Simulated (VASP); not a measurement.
Method: LDA (Ceperley-Alder, Perdew-Zunger), VASP's LDA PAW potentials (set 64) (plane waves; VASP).

A VASP calculation is set up with these files.

POSCAR:
```
MnAs
1
    3.7474800000     0.0000000000     0.0000000000
   -1.8737400000     3.2454130000     0.0000000000
    0.0000000000     0.0000000000     5.7162300000
Mn As
2 2
Direct
  0.0101960000   0.0136840000  -0.0071340000
  0.0151480000   0.0019370000   0.5192440000
  0.6443760000   0.3195980000   0.7444530000
  0.3302800000   0.6647810000   0.2434370000
```

File KPOINTS:
```
Regular mesh
0
G
5 5 3
0 0 0
```

**INCAR**
```
SYSTEM=MnAs
PREC=Accurate; ENCUT=180; LREAL=F
LASPH=T
EDIFF=1E-6; NELM=100; ALGO=Normal
LMAXMIX=4
ISMEAR=-1; SIGMA=0.1
ISPIN=2
ISIF=2
LWAVE=F; LCHARG=F; LORBIT=11
```

POTCAR, in this order: Mn_pv As (LDA.64 set). Program: vasp_std. The INCAR's line for the spin-polarised start is left out here.

**Question.** What will the output report for the number of irreducible k-points (NKPTS), largest plane-wave count, number of space-group operations, FFT grid (NGX, NGY, NGZ)?

**Answer.** 
```json
{
  "number of irreducible k-points (NKPTS)": "38",
  "largest_plane_wave_count": "391",
  "number_of_space_group_operations": "1",
  "FFT grid (NGX, NGY, NGZ)": "16 × 16 × 28"
}
```

The structure comes from a computed database's MnAs entry; how it stands against other phases isn't given here. The cell was not relaxed at this level, atoms are displaced from their ideal sites. The k-mesh is coarse (spacing up to 0.39 per Å, 2π included), so the numbers may not be converged in it. The run is one of a series of settings (ENCUT = 180 against the base run), some of them coarse on purpose.
